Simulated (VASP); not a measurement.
# Cd2TeS (P1) in VASP: a series of runs, part 2 of 2

VASP 6.6.1. Earlier steps stand in the parts before.

**3. Single point, r2SCAN (shear xy strain -5.0%)**

Contents of POSCAR:

```
Cd2TeS
1.0
    4.3948538170     -0.1105305735      0.0000000000
   -2.2931491931      3.8613203382      0.0000000000
    0.0000000000      0.0000000000      7.2034508383
S Te Cd
1 1 2
Direct
    0.6523047014      0.3318298206      0.0042708901
    0.3505112490      0.6682492505      0.4940365874
    0.6691471041      0.3341506047      0.6516705849
    0.3280369455      0.6657703242      0.1000219377
```

Contents of INCAR.step1:

```
SYSTEM = Cd2TeS
ALGO = Normal
EDIFF = 1E-5
ENCUT = 550
GGA = PE
GGA_COMPAT = .False.
ISMEAR = -1
LASPH = .True.
LCHARG = .False.
LREAL = .False.
LWAVE = .True.
NBANDS = 26
NELM = 120
PREC = Accurate
SIGMA = 0.02
```

Contents of INCAR.step2:

```
SYSTEM = Cd2TeS
ALGO = Normal
EDIFF = 1E-6
ENCUT = 550
GGA_COMPAT = .False.
ISIF = 2
ISMEAR = -1
ISTART = 1
LASPH = .True.
LCHARG = .True.
LELF = .True.
LMIXTAU = .True.
LREAL = .False.
LVHAR = .True.
LWAVE = .False.
METAGGA = R2SCAN
NBANDS = 26
NELM = 120
PREC = Accurate
SIGMA = 0.02
```

Contents of KPOINTS:

```
k-points
0
Gamma
  6 6 4
  0 0 0
```

Potentials or basis: VASP PAW PBE potentials, release 64 (S, Te, Cd).

The run is started by

```bash
$ cat potpaw_PBE.64/S/POTCAR potpaw_PBE.64/Te/POTCAR potpaw_PBE.64/Cd/POTCAR > POTCAR
$ cp INCAR.step1 INCAR
$ mpirun -np 1 vasp_std > vasp.out
$ cp INCAR.step2 INCAR
$ mpirun -np 1 vasp_std > vasp.out
```

OUTCAR:

```text
SYSTEM = Cd2TeS
   EDIFF = 1E-6
   ENCUT = 550
   ISIF = 2
   ISMEAR = -1
   ISTART = 1
   LASPH = .True.
   LREAL = .False.
   METAGGA = R2SCAN
   NELM = 120
   PREC = Accurate

 ion  position               nearest neighbor table
   1  0.652  0.332  0.004-   3 2.54   4 2.61   4 2.63   4 2.65
   2  0.351  0.668  0.494-   3 2.78   3 2.78   3 2.78   4 2.84
   3  0.669  0.334  0.652-   1 2.54   2 2.78   2 2.78   2 2.78
   4  0.328  0.666  0.100-   1 2.61   1 2.63   1 2.65   2 2.84

  LATTYP: Found a simple monoclinic cell.
 ALAT       =     4.2994867351
 B/A-ratio  =     1.6754211100
 C/A-ratio  =     1.0225042639
 COS(beta)  =    -0.4667388998

  Lattice vectors:

 A1 = (   2.1017046239,   3.7507897647,   0.0000000000)
 A2 = (   0.0000000000,   0.0000000000,  -7.2034508383)
 A3 = (  -4.3948538170,   0.1105305735,   0.0000000000)

Analysis of symmetry for initial positions (statically):
=====================================================================
 Subroutine PRICEL returns:
 Original cell was already a primitive cell.

 Routine SETGRP: Setting up the symmetry group for a
 simple monoclinic supercell.

 Subroutine GETGRP returns: Found  1 space group operations
 (whereof  1 operations were pure point group operations)
 out of a pool of  4 trial point group operations.

The static configuration has the point symmetry C_1 .

Analysis of symmetry for dynamics (positions and initial velocities):
=====================================================================
 Subroutine PRICEL returns:
 Original cell was already a primitive cell.

 Routine SETGRP: Setting up the symmetry group for a
 simple monoclinic supercell.

 Subroutine GETGRP returns: Found  1 space group operations
 (whereof  1 operations were pure point group operations)
 out of a pool of  4 trial point group operations.

The dynamic configuration has the point symmetry C_1 .

 Subroutine INISYM returns: Found  1 space group operations
 (whereof  1 operations are pure point group operations),
 and found     1 'primitive' translations

----------------------------------------------------------------------------------------

                                     Primitive cell

  volume of cell :     120.4163

  direct lattice vectors                    reciprocal lattice vectors
     4.394853817 -0.110530574  0.000000000     0.230988905  0.137178989  0.000000000
    -2.293149193  3.861320338  0.000000000     0.006612074  0.262905531  0.000000000
     0.000000000  0.000000000  7.203450838     0.000000000  0.000000000  0.138822354

  length of vectors
     4.396243519  4.490916162  7.203450838     0.268652098  0.262988664  0.138822354

  position of ions in fractional coordinates (direct lattice)
     0.652304701  0.331829821  0.004270890
     0.350511249  0.668249250  0.494036587
     0.669147104  0.334150605  0.651670585
     0.328036946  0.665770324  0.100021938

  ion indices of the primitive-cell ions
   primitive index   ion index
                 1           1
                 2           2
                 3           3
                 4           4

----------------------------------------------------------------------------------------

 KPOINTS: k-points

Automatic generation of k-mesh.
 Grid dimensions read from file:
 generate k-points for:    6    6    4

 Generating k-lattice:

  Cartesian coordinates                     Fractional coordinates (reciprocal lattice)
     0.038498151  0.022863165  0.000000000     0.166666667 -0.000000000  0.000000000
     0.001102012  0.043817588  0.000000000    -0.000000000  0.166666667  0.000000000
     0.000000000  0.000000000  0.034705588     0.000000000  0.000000000  0.250000000

  Length of vectors
     0.044775350  0.043831444  0.034705588

  Shift w.r.t. Gamma in fractional coordinates (k-lattice)
     0.000000000  0.000000000  0.000000000

 Subroutine IBZKPT returns following result:
 ===========================================

 Found     76 irreducible k-points:

 Following reciprocal coordinates:
            Coordinates               Weight
  0.000000  0.000000  0.000000      1.000000
  0.166667  0.000000  0.000000      2.000000
  0.333333  0.000000  0.000000      2.000000
  0.500000  0.000000  0.000000      1.000000
 -0.000000  0.166667  0.000000      2.000000
  0.166667  0.166667  0.000000      2.000000
[... 16 lines left out ...]
 -0.166667  0.000000  0.250000      2.000000
  0.333333  0.000000  0.250000      2.000000
 [... further k-points ...]
   k-points           NKPTS =     76   k-points in BZ     NKDIM =     76   number of bands    NBANDS=     26
   number of dos      NEDOS =    301   number of ions     NIONS =      4
   total plane-waves  NPLWV =  72576
   dimension x,y,z NGX =    36 NGY =   36 NGZ =   56
   dimension x,y,z NGXF=    72 NGYF=   72 NGZF=  112
   ions per type =               1   1   2
   NGX,Y,Z   is equivalent  to a cutoff of  13.61, 13.33, 12.92 a.u.
   NGXF,Y,Z  is equivalent  to a cutoff of  27.23, 26.65, 25.85 a.u.
 SYSTEM =  Cd2TeS
   PREC   = accura    normal or accurate (medium, high low for compatibility)
   ISTART =      1    job   : 0-new  1-cont  2-samecut
   ICHARG =      0    charge: 1-file 2-atom 10-const
   ISPIN  =      1    spin polarized calculation?
   LNONCOLLINEAR =      F non collinear calculations
   LSORBIT =      F    spin-orbit coupling
   LASPH  =      T    aspherical Exc in radial PAW
   ENCUT  =  550.0 eV  40.42 Ry    6.36 a.u.   8.41  8.59 13.77*2*pi/ulx,y,z
   NELM   =    120;   NELMIN=  2; NELMDL=  0     # of ELM steps
   EDIFF  = 0.1E-05   stopping-criterion for ELM
   LREAL  =      F    real-space projection
   EDIFFG = 0.1E-04   stopping-criterion for IOM
   NSW    =      0    number of steps for IOM
   IBRION =     -1    ionic relax: 0-MD 1-quasi-New 2-CG
   NFREE  =      0    steps in history (QN), initial steepest desc. (CG)
   ISIF   =      2    stress and relaxation
   ISYM   =      2    0-nonsym 1-usesym 2-fastsym
   POTIM  = 0.5000    time-step for ionic-motion
   TEBEG  =    0.0;   TEEND  =   0.0 temperature during run
   PSTRESS=    0.0 pullay stress
   NELECT =      36.0000    total number of electrons
   NUPDOWN=      -1.0000    fix difference up-down
   EMIN   =  10.00;   EMAX   =-10.00  energy-range for DOS
   EFERMI =   0.00;   METHOD = LEGACY
   ISMEAR =    -1;   SIGMA  =   0.02  broadening in eV -4-tet -1-fermi 0-gaus
   EFERMI_NEDOS =   21; number of points for ismear=-14 and -15
   IALGO  =     38    algorithm
   IMIX   =      4    mixing-type and parameters
     AMIX     =   0.40;   BMIX     =  1.00
     AMIX_MAG =   1.60;   BMIX_MAG =  1.00
  volume/ion in A,a.u.               =      30.10       203.15
  Fermi-wavevector in a.u.,A,eV,Ry     =   1.094663  2.068614 16.303695  1.198288
  Thomas-Fermi vector in A             =   2.230972
   LORBIT       =      0    0 simple, 1 ext, 2 COOP (PROOUT), +10 PAW based schemes
   METAGGA = R2SCAN    functional components
   LHFCALC =     F    Hartree Fock is set to
   AEXX    =    0.0000 exact exchange contribution
   IVDW    =     0    specifies the selected vdW correction
   LEPSILON=     F    determine dielectric tensor
   LRPA    =     F    only Hartree local field effects (RPA)
 non-spin polarized calculation
  energy-cutoff  :      550.00
  volume of cell :      120.42
 maximum number of plane-waves:      3552
 NGX is ok and might be reduce to    36
   NGX = 17   NGY = 17   NGZ = 27

 number of electron      36.0000000 magnetization

 Free energy of the ion-electron system (eV)
  ---------------------------------------------------
  ext. energy  EPLUGINS =         0.00000000
  ---------------------------------------------------
  free energy    TOTEN  =       -76.10634279 eV

  energy without entropy =      -76.10634135  energy(sigma->0) =      -76.10634207

 E-fermi :   2.2303     XC(G=0):  -9.2644

 val. band max:        2.0610580847   @ k =   0.0000   0.0000   0.0000
 cond. band min:       2.3947042435   @ k =   0.0000   0.0000   0.0000
 fundamental gap:      0.3336461588
 Fermi energy:         2.2303287640

 k-point     1 :       0.0000    0.0000    0.0000
  band No.  band energies     occupation
      1     -11.3302      2.00000
      2      -9.4854      2.00000
      3      -6.8548      2.00000
      4      -6.8527      2.00000
      5      -6.7907      2.00000
      6      -6.6148      2.00000
[... 685 lines left out ...]
     25       9.3676      0.00000
     26       9.9114      0.00000

 [... further k-points ...]

------------------------ aborting loop because EDIFF is reached ----------------------------------------

  FORCE on cell =-STRESS in cart. coord.  units (eV):
  Direction    XX          YY          ZZ          XY          YZ          ZX
  --------------------------------------------------------------------------------------
  -------------------------------------------------------------------------------------
  Total        0.0501268      0.1340568      0.0698313      0.5623439      0.0052314      0.0658895
  in kB        0.6669530      1.7836687      0.9291272      7.4821645      0.0696055      0.8766809
  external PRESSURE =       1.1265830 kB  Pullay stress =       0.0000000 kB

 VOLUME and BASIS-vectors are now :
 -----------------------------------------------------------------------------
  energy-cutoff  :      550.00
  volume of cell :      120.42
      direct lattice vectors                 reciprocal lattice vectors
     4.394853817 -0.110530574  0.000000000     0.230988905  0.137178989  0.000000000
    -2.293149193  3.861320338  0.000000000     0.006612074  0.262905531  0.000000000
     0.000000000  0.000000000  7.203450838     0.000000000  0.000000000  0.138822354

 POSITION                                       TOTAL-FORCE (eV/Angst)
 -----------------------------------------------------------------------------------
      2.10585      1.20920      0.03077        -0.004634      0.000268      0.009948
      0.00805      2.54158      3.55877         0.000788      0.000059     -0.003590
      2.17455      1.21630      4.69428         0.000187     -0.000190     -0.015781
     -0.08504      2.53449      0.72050         0.003659     -0.000137      0.009422
 -----------------------------------------------------------------------------------
    total drift:                                0.000211      0.000288     -0.001617

  FREE ENERGIE OF THE ION-ELECTRON SYSTEM (eV)
  ---------------------------------------------------
  free  energy   TOTEN  =       -76.1063427870 eV

  energy  without entropy=      -76.1063413535  energy(sigma->0) =      -76.10634207
```

It took 26 min on 1 thread of Oxide Virtual Turin-like, shared host; peak memory 0.42 GiB.

Results:

| Quantity | Value |
| --- | --- |
| Free energy | -76.1063 eV |
| Pressure | 0.1 GPa |
| Largest force | 0.016 eV/Å |
| Band gap on the k mesh | 0.33 eV |

Forces on the atoms (eV/Å):
```
S   -0.005  0.000  0.010
Te   0.001  0.000 -0.004
Cd   0.000  0.000 -0.016
Cd   0.004  0.000  0.009
```

Levels at points of the mesh, in eV from the valence-band top:
| k point | band 16 | band 17 | band 18 | band 19 | band 20 | band 21 |
| --- | --- | --- | --- | --- | --- | --- |
| (0.00, 0.00, 0.00) | -0.86 | -0.26 | 0.00 | 0.33 | 2.46 | 5.13 |
| (0.50, 0.00, 0.00) | -2.86 | -1.89 | -1.22 | 2.28 | 2.75 | 3.96 |
| (0.00, 0.50, 0.00) | -2.71 | -1.97 | -1.05 | 2.52 | 3.02 | 4.18 |
| (0.50, 0.50, 0.00) | -2.56 | -2.06 | -0.86 | 2.75 | 3.27 | 4.37 |
| (0.00, 0.00, 0.50) | -1.66 | -0.38 | -0.08 | 1.56 | 2.98 | 4.62 |
| (0.50, 0.00, 0.50) | -2.32 | -1.72 | -1.48 | 2.28 | 2.58 | 4.00 |
| (0.00, 0.50, 0.50) | -2.30 | -1.70 | -1.28 | 2.29 | 2.70 | 4.06 |
| (0.50, 0.50, 0.50) | -2.29 | -1.70 | -1.08 | 2.32 | 2.80 | 4.15 |

Caveat: the cell differs from its parent crystal (shear xy strain -5.0%); semilocal functionals underestimate gaps, and a narrow one can read as zero; the PAW data sets were made with another functional, which shifts forces and pressure a little; spin-orbit coupling is left out, which moves the levels of the heavy elements.
